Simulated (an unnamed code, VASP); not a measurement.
# Cross-check of Mo2N between VASP and the unnamed code, part 2 of 2

Aim: how closely do two programs agree when they are given the same cell, functional and k mesh? The cell is taken from a series of runs on this material, whose earlier steps may have relaxed, scaled, displaced or heated it; both programs get it as it stands.

VASP 6.6.1 and the unnamed code.

So far: The starting structure; the unnamed code: zone-centre phonons, PBE.

### Step 3. VASP: zone-centre phonons, PBE

Level of this step: PBE, no spin polarisation; plane waves and PAW (N, Mo_sv) (VASP).

The same cell, functional, mesh and smearing now go to VASP, with its own data sets.

Lines of VASP's logs that name or quote its potential files are left out.

Input file INCAR:

```
SYSTEM = Mo2N
PREC = Accurate
ENCUT = 600
EDIFF = 1E-08
NELM = 120
ISMEAR = 1
SIGMA = 0.2
LREAL = .FALSE.
ALGO = Normal
GGA = PE
NBANDS = 22
LASPH = .TRUE.
LORBIT = 11
LWAVE = .FALSE.
LCHARG = .FALSE.
ISIF = 2
IBRION = 8
GGA_COMPAT = .FALSE.
NELMDL = -8
KPAR = 2
```

Input file POSCAR:

```
Mo2N
1.0
    2.9412027144      0.0000000000      0.0000000000
   -1.4706013572      2.5471562683      0.0000000000
    0.0000000000      0.0000000000     28.6000000000
N Mo
1 2
Direct
    0.0000000000      0.0000000000      0.3496503497
    0.3333333333      0.6666666667      0.3938895280
    0.6666666667      0.3333333333      0.3054111713
```

Input file KPOINTS:

```
Automatic mesh
0
Gamma
18 18 1
0 0 0
```

The projector-augmented-wave data sets are N and Mo_sv (PBE family, release 64).

Command:

```
$ mpirun -np 2 vasp_std
```

Numbers of over 12 decimals in the logs are rounded to 6 here.

The log of the run:

```text
[banner, memory and clock lines left out]
running    2 mpi-ranks, on    1 nodes
 distrk:  each k-point on    1 cores,    2 groups
 distr:  one band on    1 cores,    1 groups

 POSCAR found type information on POSCAR N Mo
 POSCAR found :  2 types and       3 ions
 LDA part: xc-table for (Slater+PW92), standard interpolation
 POSCAR, INCAR and KPOINTS ok, starting setup
 FFT: planning ... GRIDC
 FFT: planning ... GRID_SOFT
 FFT: planning ... GRID
 WAVECAR not read
 entering main loop
       N       E                     dE             d eps       ncg     rms          rms(c)
DAV:   1     0.301589352921E+03    0.30159E+03   -0.19510E+04  2228   0.132E+03
DAV:   2    -0.105268221246E+02   -0.31212E+03   -0.30122E+03  2052   0.346E+02
DAV:   3    -0.308997499568E+02   -0.20373E+02   -0.19412E+02  2060   0.773E+01
DAV:   4    -0.317562786465E+02   -0.85653E+00   -0.80733E+00  2016   0.141E+01
DAV:   5    -0.317911651880E+02   -0.34887E-01   -0.34620E-01  2092   0.232E+00
DAV:   6    -0.317920119457E+02   -0.84676E-03   -0.84541E-03  2144   0.330E-01
DAV:   7    -0.317920330415E+02   -0.21096E-04   -0.21094E-04  2118   0.401E-02
DAV:   8    -0.317920334293E+02   -0.38780E-06   -0.38791E-06  2126   0.538E-03    0.286E+01
DAV:   9    -0.284393054943E+02    0.33527E+01   -0.24938E+01  1876   0.334E+01    0.833E+00
DAV:  10    -0.280345009799E+02    0.40480E+00   -0.36062E+00  1868   0.116E+01    0.655E+00
DAV:  11    -0.279027179963E+02    0.13178E+00   -0.61957E-01  1832   0.589E+00    0.458E-01
DAV:  12    -0.279017932728E+02    0.92472E-03   -0.31873E-02  1862   0.139E+00    0.240E-01
DAV:  13    -0.279011658909E+02    0.62738E-03   -0.18631E-03  2092   0.353E-01    0.927E-02
DAV:  14    -0.279009235812E+02    0.24231E-03   -0.31157E-04  1978   0.116E-01    0.316E-02
[...]
DAV:  22    -0.279011218493E+02   -0.12835E-04   -0.63537E-07  1470   0.149E-03    0.375E-04
DAV:  23    -0.279011273300E+02   -0.54807E-05   -0.14328E-07  1422   0.747E-04    0.315E-04
DAV:  24    -0.279011308857E+02   -0.35556E-05   -0.14253E-07  1392   0.549E-04    0.126E-04
DAV:  25    -0.279011318167E+02   -0.93101E-06   -0.30172E-08  1290   0.377E-04    0.468E-05
DAV:  26    -0.279011319806E+02   -0.16396E-06   -0.29011E-09  1172   0.177E-04    0.187E-05
DAV:  27    -0.279011320279E+02   -0.47296E-07   -0.66851E-10  1072   0.839E-05    0.681E-06
DAV:  28    -0.279011320404E+02   -0.12455E-07   -0.80398E-11  1060   0.487E-05    0.300E-06
DAV:  29    -0.279011320435E+02   -0.30791E-08    0.17805E-10   946   0.282E-05
   1 F= -.27901132E+02 E0= -.27900819E+02  d E =-.940303E-03
 Linear response reoptimize wavefunctions to high precision
DAV:   1    -0.279011320451E+02   -0.16107E-08    0.25015E-10  1006   0.159E-05
DAV:   2    -0.279011320450E+02    0.43656E-10    0.26816E-10   904   0.622E-06
 Linear response DOF=           4
 Linear response progress:
  Degree of freedom:   1/  4
       N       E                     dE             d eps       ncg     rms          rms(c)
RMM:   1    -0.239788631206E+00   -0.23979E+00    0.66650E-02  8552   0.241E+00
RMM:   2    -0.226319211835E+00    0.13469E-01   -0.21733E-02  6352   0.611E-01    0.295E-01
RMM:   3    -0.227537277883E+00   -0.12181E-02   -0.34770E-03  6759   0.211E-01    0.158E-01
RMM:   4    -0.229059154072E+00   -0.15219E-02   -0.71539E-04  6597   0.132E-01    0.268E-02
RMM:   5    -0.229074632055E+00   -0.15478E-04   -0.66982E-05  7683   0.354E-02    0.666E-03
RMM:   6    -0.229021251094E+00    0.53381E-04   -0.61185E-06  7517   0.884E-03    0.237E-03
RMM:   7    -0.229017508330E+00    0.37428E-05   -0.50776E-07  7205   0.304E-03    0.509E-04
RMM:   8    -0.229025109740E+00   -0.76014E-05   -0.33894E-07  8034   0.111E-03    0.258E-04
RMM:   9    -0.229024354246E+00    0.75549E-06   -0.16593E-07  7704   0.375E-04    0.297E-05
RMM:  10    -0.229024255163E+00    0.99083E-07   -0.20133E-07  8321   0.130E-04    0.171E-05
RMM:  11    -0.229024328842E+00   -0.73679E-07   -0.50997E-08  7563   0.647E-05    0.582E-06
RMM:  12    -0.229024303666E+00    0.25177E-07   -0.70978E-08  7848   0.395E-05    0.210E-06
RMM:  13    -0.229024294792E+00    0.88734E-08   -0.23891E-08  7418   0.288E-05    0.106E-06
 first order change of Fermi-energy   0.68193E-02
 force on displaced ion       1 direction 1 :  -0.635   0.000   0.000
 Linear response progress:
  Degree of freedom:   2/  4
       N       E                     dE             d eps       ncg     rms          rms(c)
RMM:   1    -0.279170554072E+00   -0.27917E+00    0.10969E-01  3474   0.247E+00
RMM:   2    -0.264660246282E+00    0.14510E-01   -0.19800E-02  2466   0.630E-01    0.698E-01
RMM:   3    -0.265705134781E+00   -0.10449E-02   -0.31516E-03  2514   0.227E-01    0.412E-01
RMM:   4    -0.272836942758E+00   -0.71318E-02   -0.74726E-03  2906   0.359E-01    0.423E-01
RMM:   5    -0.267035754496E+00    0.58012E-02   -0.43675E-03  2704   0.292E-01    0.385E-02
RMM:   6    -0.266927208192E+00    0.10855E-03   -0.14798E-04  2515   0.567E-02    0.713E-03
RMM:   7    -0.266897525927E+00    0.29682E-04   -0.15814E-05  3079   0.160E-02    0.307E-03
RMM:   8    -0.266891513117E+00    0.60128E-05   -0.36548E-06  2926   0.422E-03    0.103E-03
RMM:   9    -0.266893672316E+00   -0.21592E-05   -0.24587E-06  2881   0.145E-03    0.413E-04
RMM:  10    -0.266895424526E+00   -0.17522E-05    0.61250E-07  3141   0.611E-04    0.142E-04
RMM:  11    -0.266895814440E+00   -0.38991E-06   -0.32505E-07  2921   0.245E-04    0.680E-05
RMM:  12    -0.266895361576E+00    0.45286E-06   -0.10463E-07  2687   0.178E-04    0.543E-05
RMM:  13    -0.266895468657E+00   -0.10708E-06   -0.15118E-07  2852   0.989E-05    0.249E-05
RMM:  14    -0.266895525164E+00   -0.56507E-07   -0.41577E-08  2800   0.952E-05    0.236E-05
RMM:  15    -0.266895451371E+00    0.73793E-07   -0.42654E-08  2662   0.897E-05    0.133E-05
RMM:  16    -0.266895485381E+00   -0.34010E-07   -0.20018E-08  2852   0.526E-05    0.605E-06
RMM:  17    -0.266895491758E+00   -0.63771E-08   -0.26511E-08  2923   0.399E-05    0.163E-06
 first order change of Fermi-energy  -0.43210E-02
 force on displaced ion       1 direction 3 :  -0.000  -0.000 -17.702
 Linear response progress:
  Degree of freedom:   3/  4
       N       E                     dE             d eps       ncg     rms          rms(c)
RMM:   1    -0.749341701318E+00   -0.74934E+00    0.37501E+00  7605   0.207E+01
RMM:   2    -0.546896779920E+00    0.20244E+00   -0.30428E-01 10493   0.393E+00    0.209E-01
RMM:   3    -0.545757307091E+00    0.11395E-02   -0.10841E-02 14354   0.601E-01    0.121E-01
RMM:   4    -0.544320676638E+00    0.14366E-02   -0.17382E-03 15395   0.219E-01    0.374E-02
RMM:   5    -0.544187012303E+00    0.13366E-03   -0.36598E-04 16609   0.754E-02    0.822E-03
RMM:   6    -0.544291577741E+00   -0.10457E-03   -0.32309E-04 15046   0.330E-02    0.102E-02
RMM:   7    -0.544322950432E+00   -0.31373E-04   -0.44280E-04 14639   0.195E-02    0.331E-03
RMM:   8    -0.544427529556E+00   -0.10458E-03   -0.32962E-04 14138   0.145E-02    0.139E-03
RMM:   9    -0.544426234773E+00    0.12948E-05   -0.18308E-04 15499   0.692E-03    0.259E-04
RMM:  10    -0.544423257234E+00    0.29775E-05   -0.12063E-04 15828   0.392E-03    0.153E-04
RMM:  11    -0.544423050660E+00    0.20657E-06   -0.80057E-05 16198   0.240E-03    0.147E-04
RMM:  12    -0.544424920896E+00   -0.18702E-05   -0.52727E-05 15117   0.170E-03    0.704E-05
RMM:  13    -0.544426393708E+00   -0.14728E-05   -0.32790E-05 15955   0.114E-03    0.538E-05
RMM:  14    -0.544427480037E+00   -0.10863E-05   -0.20777E-05 15770   0.779E-04    0.332E-05
[...]
RMM:  21    -0.544428905224E+00   -0.19438E-06   -0.14184E-06 13636   0.112E-04    0.130E-05
RMM:  22    -0.544428941146E+00   -0.35922E-07   -0.93614E-07 16075   0.894E-05    0.125E-05
RMM:  23    -0.544428986951E+00   -0.45805E-07   -0.67225E-07 15778   0.782E-05    0.107E-05
RMM:  24    -0.544429045461E+00   -0.58510E-07   -0.46666E-07 15437   0.721E-05    0.808E-06
RMM:  25    -0.544429066707E+00   -0.21247E-07   -0.33655E-07 16386   0.647E-05    0.733E-06
RMM:  26    -0.544429088371E+00   -0.21664E-07   -0.24958E-07 15181   0.607E-05    0.640E-06
RMM:  27    -0.544429092647E+00   -0.42755E-08   -0.20370E-07 10184   0.573E-05    0.638E-06
RMM:  28    -0.544429096993E+00   -0.43467E-08   -0.16779E-07 10081   0.558E-05    0.614E-06
 first order change of Fermi-energy   0.27776E-03
 force on displaced ion       2 direction 1 :  -2.365   0.003   0.002
 Linear response progress:
  Degree of freedom:   4/  4
       N       E                     dE             d eps       ncg     rms          rms(c)
RMM:   1    -0.100496563076E+01   -0.10050E+01    0.37192E+00  1734   0.208E+01
RMM:   2    -0.795661935089E+00    0.20930E+00   -0.32665E-01  2367   0.393E+00    0.559E-01
RMM:   3    -0.796736978214E+00   -0.10750E-02   -0.75734E-03  3054   0.545E-01    0.354E-01
RMM:   4    -0.803009611040E+00   -0.62726E-02   -0.10672E-02  2870   0.446E-01    0.483E-01
RMM:   5    -0.795946502953E+00    0.70631E-02   -0.42483E-03  2527   0.316E-01    0.292E-02
RMM:   6    -0.795965334538E+00   -0.18832E-04   -0.34984E-04  3110   0.764E-02    0.853E-03
RMM:   7    -0.795997406196E+00   -0.32072E-04    0.51223E-06  3487   0.251E-02    0.421E-03
RMM:   8    -0.796025785770E+00   -0.28380E-04   -0.13087E-06  3421   0.977E-03    0.230E-03
RMM:   9    -0.796036647842E+00   -0.10862E-04    0.81126E-06  3295   0.551E-03    0.127E-03
RMM:  10    -0.796032055271E+00    0.45926E-05    0.10750E-05  3177   0.291E-03    0.315E-04
RMM:  11    -0.796030590592E+00    0.14647E-05    0.44521E-06  3365   0.144E-03    0.152E-04
RMM:  12    -0.796030720822E+00   -0.13023E-06    0.31630E-06  3324   0.852E-04    0.792E-05
RMM:  13    -0.796030708989E+00    0.11833E-07    0.26115E-06  3303   0.528E-04    0.434E-05
RMM:  14    -0.796031223324E+00   -0.51433E-06    0.17264E-06  3262   0.380E-04    0.275E-05
RMM:  15    -0.796031522218E+00   -0.29889E-06    0.12112E-06  3303   0.315E-04    0.327E-05
RMM:  16    -0.796031539006E+00   -0.16788E-07    0.65343E-07  3172   0.205E-04    0.125E-05
RMM:  17    -0.796031552332E+00   -0.13325E-07    0.38038E-07  3228   0.173E-04    0.533E-06
RMM:  18    -0.796031538803E+00    0.13529E-07    0.22589E-07  3304   0.126E-04    0.634E-06
RMM:  19    -0.796031562451E+00   -0.23648E-07    0.13861E-07  3228   0.105E-04    0.463E-06
RMM:  20    -0.796031603182E+00   -0.40732E-07    0.90968E-08  3049   0.942E-05    0.194E-06
RMM:  21    -0.796031625268E+00   -0.22085E-07    0.72759E-08  2886   0.802E-05    0.919E-07
RMM:  22    -0.796031635299E+00   -0.10032E-07    0.44985E-08  2788   0.750E-05    0.619E-07
RMM:  23    -0.796031638035E+00   -0.27352E-08    0.60043E-08  2815   0.672E-05    0.395E-07
 first order change of Fermi-energy   0.15380E-01
 force on displaced ion       2 direction 3 :  -0.000   0.000 -12.643
 Linear response finished
```

Parts of OUTCAR (step 3):

```text
ion  position               nearest neighbor table
   1  0.000  0.000  0.350-   2 2.12   2 2.12   2 2.12   3 2.12   3 2.12   3 2.12
   2  0.333  0.667  0.394-   1 2.12   1 2.12   1 2.12   3 3.05   3 3.05   3 3.05
   3  0.667  0.333  0.305-   1 2.12   1 2.12   1 2.12   2 3.05   2 3.05   2 3.05

  LATTYP: Found a hexagonal cell.
 ALAT       =     2.9412027144
 C/A-ratio  =     9.7239132345

 Subroutine GETGRP returns: Found 12 space group operations
 (whereof  6 operations were pure point group operations)

The static configuration has the point symmetry C_3v.
 The point group associated with its full space group is D_3d.

 Found     37 irreducible k-points:

   k-points           NKPTS =     37   k-points in BZ     NKDIM =     37   number of bands    NBANDS=     22

   dimension x,y,z NGX =    24 NGY =   24 NGZ =  240
   dimension x,y,z NGXF=    48 NGYF=   48 NGZF=  480

   ENCUT  =  600.0 eV  44.10 Ry    6.64 a.u.   5.87  5.87 57.12*2*pi/ulx,y,z

   NELECT =      33.0000    total number of electrons

 k-points in reciprocal lattice and weights: Automatic mesh
   0.00000000  0.00000000  0.00000000       0.003
   0.05555556 -0.00000000  0.00000000       0.019
   0.11111111 -0.00000000  0.00000000       0.019
   0.16666667 -0.00000000  0.00000000       0.019
   0.22222222 -0.00000000  0.00000000       0.019
   0.27777778  0.00000000  0.00000000       0.019
   0.33333333 -0.00000000  0.00000000       0.019
   0.38888889 -0.00000000  0.00000000       0.019
   0.44444444 -0.00000000  0.00000000       0.019
[...]
0.33333333  0.27777778  0.00000000       0.037
   0.33333333  0.33333333  0.00000000       0.006

 average (electrostatic) potential at core
       1 -72.8659       2 -84.1564       3 -84.1565

  Total       -3.3147635     -3.3147635      0.0486629      0.0000000      0.0000000      0.0000000
  in kB      -24.7865765    -24.7865765      0.3638834      0.0000000      0.0000000      0.0000000
  external PRESSURE =     -16.4030898 kB  Pullay stress =       0.0000000 kB

  energy-cutoff  :      600.00
  volume of cell :      214.26
      direct lattice vectors                 reciprocal lattice vectors
     2.941202714  0.000000000  0.000000000     0.339996966  0.196297340  0.000000000
    -1.470601357  2.547156268  0.000000000     0.000000000  0.392594680  0.000000000
     0.000000000  0.000000000 28.600000000     0.000000000  0.000000000  0.034965035

 POSITION                                       TOTAL-FORCE (eV/Angst)
 -----------------------------------------------------------------------------------
      0.00000      0.00000     10.00000         0.000000      0.000000      0.000000
     -0.00000      1.69810     11.26524        -0.000000      0.000000      0.043370
      1.47060      0.84905      8.73476         0.000000     -0.000000     -0.043370
 -----------------------------------------------------------------------------------
    total drift:                                0.000000      0.000000      0.000029

 Eigenvectors and eigenvalues of the dynamical matrix
 ----------------------------------------------------

   1 f  =   18.209388 THz   114.412956 2PiTHz  607.399789 cm-1    75.307942 meV
             X         Y         Z           dx          dy          dz
      0.000000  0.000000 10.000000     0.000000   -0.000000    0.965363
     -0.000000  1.698104 11.265241     0.000000   -0.000000   -0.184493
      1.470601  0.849052  8.734759    -0.000000    0.000000   -0.184493

   2 f  =    6.468540 THz    40.643038 2PiTHz  215.767285 cm-1    26.751722 meV
             X         Y         Z           dx          dy          dz
      0.000000  0.000000 10.000000     0.000000    0.000000   -0.000000
     -0.000000  1.698104 11.265241     0.000000    0.000000   -0.707107
      1.470601  0.849052  8.734759    -0.000000   -0.000000    0.707107

   3 f  =    3.442687 THz    21.631040 2PiTHz  114.835673 cm-1    14.237802 meV
             X         Y         Z           dx          dy          dz
      0.000000  0.000000 10.000000     0.967044   -0.000001   -0.000000
     -0.000000  1.698104 11.265241    -0.180036    0.000000    0.000000
      1.470601  0.849052  8.734759    -0.180036    0.000000   -0.000000

   4 f  =    3.442687 THz    21.631040 2PiTHz  114.835673 cm-1    14.237802 meV
             X         Y         Z           dx          dy          dz
      0.000000  0.000000 10.000000    -0.000001   -0.967044    0.000000
     -0.000000  1.698104 11.265241     0.000000    0.180036    0.000000
      1.470601  0.849052  8.734759     0.000000    0.180036    0.000000

   5 f  =    3.358633 THz    21.102915 2PiTHz  112.031947 cm-1    13.890185 meV
             X         Y         Z           dx          dy          dz
      0.000000  0.000000 10.000000     0.000000   -0.000000   -0.000000
     -0.000000  1.698104 11.265241     0.707107    0.000002   -0.000000
      1.470601  0.849052  8.734759    -0.707107   -0.000002   -0.000000

   6 f  =    3.358633 THz    21.102915 2PiTHz  112.031947 cm-1    13.890185 meV
             X         Y         Z           dx          dy          dz
      0.000000  0.000000 10.000000     0.000000   -0.000000    0.000000
     -0.000000  1.698104 11.265241     0.000002   -0.707107    0.000000
      1.470601  0.849052  8.734759    -0.000002    0.707107    0.000000

   7 f/i=    0.002524 THz     0.015858 2PiTHz    0.084189 cm-1     0.010438 meV
             X         Y         Z           dx          dy          dz
      0.000000  0.000000 10.000000    -0.000000   -0.000000   -0.260912
     -0.000000  1.698104 11.265241    -0.000000   -0.000000   -0.682614
      1.470601  0.849052  8.734759    -0.000000   -0.000000   -0.682614

   8 f/i=    0.021978 THz     0.138091 2PiTHz    0.733101 cm-1     0.090893 meV
             X         Y         Z           dx          dy          dz
      0.000000  0.000000 10.000000    -0.249961   -0.048432    0.000000
     -0.000000  1.698104 11.265241    -0.671318   -0.130073    0.000000
      1.470601  0.849052  8.734759    -0.671318   -0.130073    0.000000

   9 f/i=    0.021978 THz     0.138091 2PiTHz    0.733101 cm-1     0.090893 meV
             X         Y         Z           dx          dy          dz
      0.000000  0.000000 10.000000     0.048432   -0.249961    0.000000
     -0.000000  1.698104 11.265241     0.130073   -0.671318    0.000000
      1.470601  0.849052  8.734759     0.130073   -0.671318    0.000000

 ELASTIC MODULI CONTR FROM IONIC RELAXATION (kBar)
 Direction    XX          YY          ZZ          XY          YZ          ZX
 --------------------------------------------------------------------------------
 XX        -257.5082   -222.3719   -306.3259     -0.0000     20.5515      0.0000
 YY        -222.3719   -257.5082   -306.3259     -0.0000    -20.5515      0.0000
 ZZ        -306.3259   -306.3259   -391.0792     -0.0000     -0.0000      0.0000
 XY          -0.0000     -0.0000     -0.0000    -17.5681     -0.0000     34.3318
 YZ          20.5515    -20.5515     -0.0000     -0.0000    -24.0414      0.0000
 ZX           0.0000      0.0000      0.0000     34.3318      0.0000    -67.0915
 --------------------------------------------------------------------------------
```

This run has no spin polarisation, so a moment on Mo, if there is one, isn't seen. Its electron count is odd, so without a moment it is a metal by construction. Energies printed during the response cycles are not total energies of the cell.

### Step 4. Side by side

Known differences besides the potentials themselves: the unnamed code cuts the interaction across the vacuum, VASP repeats the sheet without a dipole correction; the cutoff is 420 eV in the unnamed code and 600 eV in VASP. Total energies have different zeros and are not compared.

Compared:

| quantity | unnamed code | VASP | difference |
| --- | --- | --- | --- |
| optical mode 1 to 2 (cm⁻¹) | 109.0 | 112.0 | -2.72 % |
| optical mode 3 to 4 (cm⁻¹) | 110.3 | 114.8 | -3.98 % |
| optical mode 5 (cm⁻¹) | 214.9 | 215.8 | -0.41 % |
| optical mode 6 (cm⁻¹) | 606.5 | 607.4 | -0.14 % |

Modes are paired by rising frequency, not by their patterns, so a pair may set unlike modes beside each other; they are those without the splitting of longitudinal modes. Where the cell holds vacuum, a pressure given here is an average over it and none of the material.

### Step 5. Results

| Quantity | Value |
| --- | --- |
| r.m.s. difference of the optical zone-centre modes, each program's sorted by frequency (zone-centre phonons, PBE) | 3.2 cm⁻¹ |
| difference in optical mode 3 to 4 (zone-centre phonons, PBE) | -4.0 % |

In words: The r.m.s. difference of the optical zone-centre modes, each program's sorted by frequency is 3.2 cm⁻¹ (zone-centre phonons, PBE). Among the rows given in per cent, the largest difference of the zone-centre phonons, PBE pair is in optical mode 3 to 4, -4.0 %. Such differences can come from data sets, numerical settings and the points named under the comparisons, not from the functional's error against experiment.

[Lines on the potential files, build, host, timing and source positions are cut from VASP's logs without a mark.]

[Logs are printed without paths, hosts, clocks, repeated set-up lines and the standing remarks that a program may print on its own settings, such as how far it seeks lower states.]

[Hosts, paths, dates, database ids (printed as entryN), source tags and the programs' standing remarks are cut or masked in the printed files.]

[VASP runs that did not converge can be left out without a line of their own.]
